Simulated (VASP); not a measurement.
VASP runs on Si₂Mo (space group I4/mmm) share one base input (PBE GGA, plane waves, VASP's PBE PAW potentials (set 64)) and change the settings named in each case.

**POSCAR**
```
Si2Mo
1.0
 -1.6242390000   1.6242390000   3.9620270000
  1.6242390000  -1.6242390000   3.9620270000
  1.6242390000   1.6242390000  -3.9620270000
Si Mo
2 1
direct
  0.6645700000   0.6645700000   0.0000000000
  0.3354300000   0.3354300000   0.0000000000
  0.0000000000   0.0000000000   0.0000000000
```

**KPOINTS**
```
Automatic mesh
0
Gamma
11 11 11
0 0 0
```

**INCAR**
```
ALGO = Normal
EDIFF = 1E-6
ENCUT = 300
GGA = PE
ISIF = 2
ISMEAR = -1
LASPH = .True.
LCHARG = .False.
LMAXMIX = 4
LREAL = .False.
LWAVE = .False.
NELM = 100
PREC = Accurate
SIGMA = 0.1
SYSTEM = Si2Mo
```

POTCAR, in this order: Si Mo_sv (PBE.64 set). Program: vasp_std.

| change | E(σ→0) (eV/atom) | pressure (GPa) | largest force (eV/Å) | −TS (eV) |
|---|---|---|---|---|
| base run | -7.7429 | -5.09 | 0.002 | -0.0113 |
| GGA removed, POTCAR Si Mo_sv (LDA.64 set) | -8.5677 | -12.58 | 0.103 | -0.0118 |
| GGA_COMPAT = .FALSE., LNONCOLLINEAR = .TRUE., LSORBIT = .TRUE., MAGMOM = 0.0 0.0 0.0 0.0 0.0 0.0 0.0 0.0 0.0, program vasp_ncl | -7.7758 | ___ | ___ | -0.0113 |
| KPOINTS 1×1×1 Γ-centred mesh | -5.2722 | 19.92 | 0.881 | -0.2106 |

Fill in the missing entries.

- GGA_COMPAT = .FALSE., LNONCOLLINEAR = .TRUE., LSORBIT = .TRUE., MAGMOM = 0.0 0.0 0.0 0.0 0.0 0.0 0.0 0.0 0.0, program vasp_ncl, pressure (GPa): -5.08
- GGA_COMPAT = .FALSE., LNONCOLLINEAR = .TRUE., LSORBIT = .TRUE., MAGMOM = 0.0 0.0 0.0 0.0 0.0 0.0 0.0 0.0 0.0, program vasp_ncl, largest force (eV/Å): 0.001

Energies of different potentials or functionals have different zeros.  At 300 eV the pressure can carry a Pulay error.

Left out are runs that ran out of time, are held back, or changed the cell or the kind of run, fixed moments of cells without a moment, rows past the twelfth, gaps on odd meshes, pressures of charged cells and columns that move by less than the noise.

The structure comes from a computed database's Si2Mo entry; how it stands against other phases isn't given here. The cell was not relaxed at this level, its lattice was scaled by up to 2.5 %.
